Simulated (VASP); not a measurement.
Crystal: HfTaN3.

```
CELL_PARAMETERS angstrom
3.10000 0.00000 0.00000
-1.55000 2.68468 0.00000
0.00000 0.00000 7.70000
ATOMIC_POSITIONS crystal
Hf 0.00000 0.00000 0.16667
Ta 0.33333 0.66667 0.50000
N 0.66667 0.33333 0.33333
N 0.33333 0.66667 0.00000
N 0.00000 0.00000 0.66667
```

The cell was built by a generator and needn't be a form met in nature.

```yaml
Program: VASP 6.6.1
Task: relaxation of cell and atoms
Functional: PBE
Potentials_or_basis: VASP PAW PBE potentials, release 64 (Hf_pv, Ta_pv, N)
Cutoff: 520 eV
k_mesh: 5 × 5 × 2
Occupations: gaussian, width 0.15 eV
Spin: no spin polarisation
```

At the start: pressure -1.1 GPa; volume 12.82 Å³/atom.

Where does the relaxation end?

Over 9 steps the energy falls by 607.2 meV/atom and the volume is 13.14 Å³/atom (+2.5 %); space group P3m1 (No. 156, to 0.05 Å).

Step by step:
| step | energy change (eV) | largest force (eV/Å) | pressure (GPa) | volume (Å³) |
| --- | --- | --- | --- | --- |
| 1 | 0.0000 | 7.1622 | -1.14 | 64.08 |
| 2 | -2.5492 | 3.4036 | 16.21 | 63.11 |
| 3 | -2.8542 | 1.6973 | 9.44 | 63.36 |
| 4 | -2.7926 | 0.9532 | -14.49 | 69.95 |
| 5 | -3.0052 | 0.8855 | -2.72 | 66.29 |
| 6 | -3.0322 | 0.2296 | 0.92 | 65.49 |
| 7 | -3.0349 | 0.1114 | 0.14 | 65.67 |
| 8 | -3.0349 | 0.1214 | 0.12 | 65.66 |
| 9 | -3.0362 | 0.0360 | 0.06 | 65.72 |

Final structure:
```yaml
crystal:
  lattice:
    - [3.21770, 0.00000, 0.00000]
    - [-1.60885, 2.78661, 0.00000]
    - [0.00000, 0.00000, 7.32917]
  atoms:
    - { symbol: Hf, position: [0.00000, 0.00000, 0.12882] }
    - { symbol: Ta, position: [0.33333, 0.66667, 0.52817] }
    - { symbol: N, position: [0.66667, 0.33333, 0.35076] }
    - { symbol: N, position: [0.33333, 0.66667, 0.02023] }
    - { symbol: N, position: [0.00000, 0.00000, 0.63869] }
```

Caveat: the k mesh is coarse (spacing up to 0.47 Å⁻¹), so the values aren't converged.

The PBE cell relaxation behind this (5 atoms in its input) needed 25 s (wall time) on 2 MPI ranks of Intel Xeon 6975P-C (Granite Rapids). The command was `mpirun -np 2 vasp_std > vasp.out`. The host was shared, so the time is rough.
